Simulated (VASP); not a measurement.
Method: PW91 GGA, VASP's PBE PAW potentials (set 64) (plane waves; VASP).

VASP input:

KPOINTS:
```
Automatic mesh
0
Gamma
9 9 9
0 0 0
```

### INCAR
```
! general
SYSTEM  = Ba
PREC    = Accurate
ENCUT   = 520
LREAL   = .FALSE.
LASPH   = .TRUE.

! electronic loop
EDIFF   = 1E-6
NELM    = 100
ALGO    = Normal
LMAXMIX = 4

! smearing
ISMEAR  = 1
SIGMA   = 0.1

! functional
GGA     = 91

! ions
IBRION  = 2
NSW     = 60
ISIF    = 3
EDIFFG  = -0.01

! output
LWAVE   = .FALSE.
LCHARG  = .FALSE.
```

### POSCAR
```
Ba
1
   -2.5100000000     2.5100000000     2.5100000000
    2.5100000000    -2.5100000000     2.5100000000
    2.5100000000     2.5100000000    -2.5100000000
Ba
1
Direct
  0.0000000000   0.0000000000   0.0000000000
```

POTCAR, in this order: Ba_sv (PBE.64 set). Program: vasp_std.

Output

File OSZICAR:
```
       N       E                     dE             d eps       ncg     rms          rms(c)
DAV:   1     0.579908130955E+02    0.57991E+02   -0.43817E+03   630   0.917E+02
DAV:   2     0.373727216292E+00   -0.57617E+02   -0.56660E+02   772   0.149E+02
DAV:   3    -0.188292229465E+01   -0.22566E+01   -0.22497E+01   823   0.348E+01
DAV:   4    -0.193458187671E+01   -0.51660E-01   -0.51569E-01   963   0.430E+00
DAV:   5    -0.193489377593E+01   -0.31190E-03   -0.31188E-03   888   0.252E-01    0.172E+00
DAV:   6    -0.193369063524E+01    0.12031E-02   -0.40194E-03   911   0.700E-01    0.102E+00
DAV:   7    -0.193400094898E+01   -0.31031E-03   -0.90132E-03   702   0.114E+00    0.517E-02
DAV:   8    -0.193428062179E+01   -0.27967E-03   -0.46172E-04   973   0.159E-01    0.379E-02
DAV:   9    -0.193428174566E+01   -0.11239E-05   -0.18822E-05   795   0.411E-02    0.595E-03
DAV:  10    -0.193428308904E+01   -0.13434E-05   -0.12513E-06   748   0.936E-03    0.389E-03
DAV:  11    -0.193428304944E+01    0.39604E-07   -0.11207E-06   469   0.135E-02
   1 F= -.19342830E+01 E0= -.19336932E+01  d E =-.193428E+01
       N       E                     dE             d eps       ncg     rms          rms(c)
DAV:   1    -0.193531736971E+01   -0.10343E-02   -0.28627E-02   638   0.137E+00    0.135E-01
DAV:   2    -0.193456273261E+01    0.75464E-03   -0.14214E-03   646   0.374E-01    0.637E-02
DAV:   3    -0.193434553443E+01    0.21720E-03   -0.13101E-03   920   0.248E-01    0.204E-02
DAV:   4    -0.193434792699E+01   -0.23926E-05   -0.57599E-06   669   0.244E-02    0.178E-02
DAV:   5    -0.193436535262E+01   -0.17426E-04   -0.11954E-05   813   0.276E-02    0.420E-03
DAV:   6    -0.193436489320E+01    0.45942E-06   -0.43910E-07   397   0.527E-03
   2 F= -.19343649E+01 E0= -.19337720E+01  d E =-.818438E-04
       N       E                     dE             d eps       ncg     rms          rms(c)
DAV:   1    -0.193546080730E+01   -0.10955E-02   -0.32264E-02   633   0.146E+00    0.143E-01
DAV:   2    -0.193461322001E+01    0.84759E-03   -0.16016E-03   637   0.397E-01    0.675E-02
DAV:   3    -0.193436928320E+01    0.24394E-03   -0.14724E-03   919   0.263E-01    0.218E-02
DAV:   4    -0.193437191509E+01   -0.26319E-05   -0.65168E-06   656   0.259E-02    0.190E-02
DAV:   5    -0.193439120328E+01   -0.19288E-04   -0.13481E-05   808   0.293E-02    0.444E-03
DAV:   6    -0.193439072052E+01    0.48276E-06   -0.49748E-07   381   0.558E-03
   3 F= -.19343907E+01 E0= -.19337969E+01  d E =-.107671E-03
```

### OUTCAR
```
------------------------ aborting loop because EDIFF is reached ----------------------------------------
  FORCE on cell =-STRESS in cart. coord.  units (eV):
  Direction    XX          YY          ZZ          XY          YZ          ZX
  --------------------------------------------------------------------------------------
  Total        0.0003511      0.0003511      0.0003511      0.0000000      0.0000000     -0.0000000
  in kB        0.0089662      0.0089662      0.0089662      0.0000000      0.0000000     -0.0000000
  external PRESSURE =       0.0089662 kB  Pullay stress =       0.0000000 kB
  volume of cell :       62.73
      direct lattice vectors                 reciprocal lattice vectors
    -2.503075585  2.503075585  2.503075585     0.000000000  0.199754255  0.199754255
     2.503075585 -2.503075585  2.503075585     0.199754255  0.000000000  0.199754255
     2.503075585  2.503075585 -2.503075585     0.199754255  0.199754255  0.000000000
 POSITION                                       TOTAL-FORCE (eV/Angst)
 -----------------------------------------------------------------------------------
      0.00000      0.00000      0.00000        -0.000000      0.000000      0.000000
 -----------------------------------------------------------------------------------
    total drift:                                0.000000     -0.000000     -0.000000
  FREE ENERGIE OF THE ION-ELECTRON SYSTEM (eV)
  ---------------------------------------------------
  free  energy   TOTEN  =        -1.9343907205 eV

  energy  without entropy=       -1.9326091653  energy(sigma->0) =       -1.93379687

 reached required accuracy - stopping structural energy minimisation
```
(Selected blocks of OUTCAR.)

CONTCAR:
```
Ba
   1.00000000000000
    -2.5030755854110489    2.5030755854110489    2.5030755854110489
     2.5030755854110489   -2.5030755854110489    2.5030755854110489
     2.5030755854110489    2.5030755854110489   -2.5030755854110489
  Ba
     1
Direct
     0.0000000000000000    0.0000000000000000    0.0000000000000000
```

**OUTCAR**
```
 val. band max:        1.6602254198   @ k =  -0.3333   0.3333   0.3333

 cond. band min:       1.6841829482   @ k =   0.3333   0.2222   0.1111


 Fermi energy:         1.6632565068

 k-point     1 :       0.0000    0.0000    0.0000
  band No.  band energies     occupation
      1     -27.1796      2.00000
      2     -12.1871      2.00000
      3     -12.1871      2.00000
      4     -12.1871      2.00000
      5      -1.1013      2.00000
      6       3.4368     -0.00000
      7       3.4368     -0.00000
      8       3.4368     -0.00000
      9       4.8423      0.00000

 k-point     2 :       0.1111    0.0000    0.0000
  band No.  band energies     occupation
      1     -27.1743      2.00000
      2     -12.2459      2.00000
      3     -12.2052      2.00000
      4     -12.1875      2.00000
      5      -0.8712      2.00000
      6       3.2559     -0.00000
      7       3.3256     -0.00000
      8       3.6728      0.00000
      9       4.5911      0.00000

 k-point     3 :       0.2222    0.0000    0.0000
  band No.  band energies     occupation
      1     -27.1611      2.00000
      2     -12.3897      2.00000
      3     -12.2505      2.00000
      4     -12.1884      2.00000
      5      -0.2671      2.00000
      6       2.8744     -0.00000
      7       2.8969     -0.00000
      8       4.3591      0.00000
      9       4.5486      0.00000

 k-point     4 :       0.3333    0.0000    0.0000
  band No.  band energies     occupation
      1     -27.1460      2.00000
      2     -12.5454      2.00000
      3     -12.3010      2.00000
      4     -12.1896      2.00000
      5       0.4081      2.00000
      6       2.5248     -0.00000
      7       2.6095     -0.00000
      8       4.7783      0.00000
      9       5.0587      0.00000

 k-point     5 :       0.4444    0.0000    0.0000
  band No.  band energies     occupation
      1     -27.1361      2.00000
      2     -12.6430      2.00000
      3     -12.3335      2.00000
...
```

Unless said otherwise, spin-orbit coupling is left out, though it shifts the bands of the heavy elements here.

The compound is Ba in the bcc structure. This run relaxes it. Symmetry was kept, so distortions that lower it aren't found.
